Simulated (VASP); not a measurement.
Computed with PBE GGA, VASP's PBE PAW potentials (set 64) (plane waves; VASP).

A VASP calculation is set up with these files.

KPOINTS:
```
kpoints
0
Gamma
10 10 10
```

**POSCAR**
```
Bi
4.7703650
  0.8871365382  -0.4615013732   0.0022780239
  0.8871365382   0.4615013732   0.0022780239
  0.6246041695   0.0000000000   0.7924569154
Bi
2
Cart
  0.5615924969  -0.0000000000   0.1865858292
  1.8372847490   0.0000000000   0.6104271341
```

### INCAR
```
ALGO = Normal
EDIFF = 1E-7
ENCUT = 480
GGA = PE
ISIF = 2
ISMEAR = 1
LASPH = .TRUE.
LCHARG = .FALSE.
LMAXMIX = 4
LREAL = .FALSE.
LWAVE = .FALSE.
NELM = 100
PREC = Accurate
SIGMA = 0.1
SYSTEM = Bi
```

POTCAR, in this order: Bi_d (PBE.64 set). Program: vasp_std.

Unless said otherwise, spin-orbit coupling is left out, though it shifts the bands of the heavy elements here.

**Question.** Estimate the energy per atom (σ→0), pressure, largest force, band gap (on the k-mesh).

**Answer.** 
* **energy per atom (σ→0)**: -3.872 eV/atom
* **band gap (on the k-mesh)**: none (metal, semimetal or under 0.01 eV)
* **pressure**: 22.2 kbar
* **largest force**: 0.211 eV/Å

**OSZICAR**
```
...
DAV:   6    -0.774341816624E+01    0.28988E-02   -0.19409E-02 13213   0.155E+00    0.650E-01
DAV:   7    -0.774300854428E+01    0.40962E-03   -0.13519E-02 11873   0.144E+00    0.111E-01
DAV:   8    -0.774323352827E+01   -0.22498E-03   -0.17603E-03 11643   0.507E-01    0.238E-02
DAV:   9    -0.774325695242E+01   -0.23424E-04   -0.72107E-05 14434   0.743E-02    0.118E-02
DAV:  10    -0.774325504411E+01    0.19083E-05   -0.10446E-05 11669   0.299E-02    0.174E-03
DAV:  11    -0.774325559606E+01   -0.55196E-06   -0.74356E-07 10504   0.836E-03    0.116E-03
DAV:  12    -0.774325554746E+01    0.48602E-07   -0.20177E-07  8819   0.307E-03
   1 F= -.77432555E+01 E0= -.77432758E+01  d E =0.607761E-04
```

The compound is Bi in the a7 structure. This cell was strained or had an atom moved on purpose.
